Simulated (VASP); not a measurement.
## FeIrO: relaxation of cell and atoms with PBE

The system is FeIrO.

```
Fe Ir O
1.0
     3.58375    0.00000    0.00000
    -1.79188    3.10362    0.00000
     0.00000    0.00000    3.07765
Fe Ir O
1 1 1
Direct
  0.00000 0.00000 0.50000
  0.33333 0.66667 0.50000
  0.66667 0.33333 0.00000
```

The cell was built by a generator and needn't be a form met in nature.

```json
{"Program": "VASP 6.6.1", "Task": "relaxation of cell and atoms", "Functional": "PBE", "Potentials or basis": "VASP PAW PBE potentials, release 64 (Fe, Ir, O)", "Cutoff": "600 eV", "k mesh": "9 × 9 × 9", "Occupations": "gaussian, width 0.05 eV", "Spin": "collinear spin, ferromagnetic start", "Starting moments": "[3.0, 0.6, 0.0] μB", "Further INCAR settings": "ALGO = Fast; EDIFF = 1e-06; IBRION = 2; EDIFFG = -0.02; NSW = 60; ISIF = 3"}
```

```yaml
Relaxed_volume: 12.45 Å³/atom
Relaxed_cell: a = 4.060 Å, b = 4.060 Å, c = 2.615 Å, α = 90.00°, β = 90.00°, γ = 120.00°
Space_group_after_relaxing_to_0.05_Å: P-6m2 (No. 187)
Energy_gained_by_relaxing: 658.7 meV/atom
Ionic_steps: 8
Pressure_after_relaxing: 0.0 GPa
Band_gap_on_the_k_mesh: none (metal or under the smearing width)
Net_moment: 2.76 μB per cell
Site_moments: Fe +2.53; Ir +0.03; O +0.10 μB
Valence_electrons_inside_the_program's_atomic_spheres: Fe 7.08; Ir 8.19; O 4.76
```

Stress tensor (GPa, compression positive):
```
-0.03  0.00  0.00
 0.00 -0.03  0.00
 0.00  0.00  0.18
```

Step by step:
```tsv
step	energy change (eV)	largest force (eV/Å)	pressure (GPa)	volume (Å³)
1	0.0000	0.0000	40.11	34.23
2	-0.8271	0.0000	-22.16	49.52
3	-1.4658	0.0000	-8.87	42.26
4	-1.8839	0.0000	-6.97	39.41
5	-1.9708	0.0000	-1.87	37.79
6	-1.9709	0.0000	-2.40	37.90
7	-1.9738	0.0000	1.74	36.98
8	-1.9761	0.0000	0.04	37.34
```

Final structure:
```
Fe Ir O
1.0
     4.06046    0.00000    0.00000
    -2.03023    3.51646    0.00000
     0.00000    0.00000    2.61530
Fe Ir O
1 1 1
Cartesian
  0.0000 0.0000 1.3076
  0.0000 2.3443 1.3076
  2.0302 1.1722 0.0000
```

Levels at points of the mesh, in eV from the Fermi level:
Spin up:
```
           k point  band 11  band 12  band 13  band 14  band 15  band 16
(0.00, 0.00, 0.00)    -0.75    -0.07    -0.07     0.25     0.25     6.33
```
Spin down:
| k point | band 7 | band 8 | band 9 | band 10 | band 11 | band 12 | band 13 | band 14 |
| --- | --- | --- | --- | --- | --- | --- | --- | --- |
| (0.00, 0.00, 0.00) | -1.90 | -1.56 | -0.68 | -0.55 | -0.55 | 0.92 | 0.92 | 1.44 |

Run time: 8.5 min on 1 thread of Intel(R) Xeon(R) Platinum 8375C CPU @ 2.90GHz (Ice Lake) (shared host), peak memory 0.27 GiB.

Caveat: a cell with one magnetic atom can't hold antiferromagnetic order, which such compounds often take; semilocal functionals often make such compounds metallic where correlation or magnetic order opens a gap, which also shifts bond lengths. Spin-orbit coupling is left out, which matters for the levels of Ir.
